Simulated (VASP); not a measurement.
Consider the following.

```
PbI2
1.0
    4.59885     0.00000     0.00000
   -2.29942     3.98272     0.00000
    0.00000     0.00000     7.13155
Pb I
1 2
Cartesian
  0.00000   0.00000   0.00000
  0.00000   2.65515   1.86783
  2.29943   1.32757   5.26373
```

Level of theory: SCAN meta-GGA, VASP's PBE PAW potentials (set 64) (plane waves; VASP 6.6.1). Settings: 400 eV cut-off, 6×6×4 Γ-centred mesh, tetrahedra with Blöchl corrections, potentials Pb_d I.

Unless said otherwise, spin-orbit coupling is left out, though it shifts the bands of the heavy elements here.

Question: Estimate the energy per atom (σ→0), band gap (over mesh and band path) with the smallest direct gap where there is one.

Answer: 
The band gap (over mesh and band path) is 2.54 eV, the smallest direct gap (over mesh and band path) is 2.54 eV and the energy per atom (σ→0) comes out as -50.366 eV/atom.

The absolute energy has meaning only against runs of the same code, potentials and settings.

The structure comes from a measured PbI2 entry (P-3m1) of the Crystallography Open Database, whose conditions weren't checked. It was relaxed first.
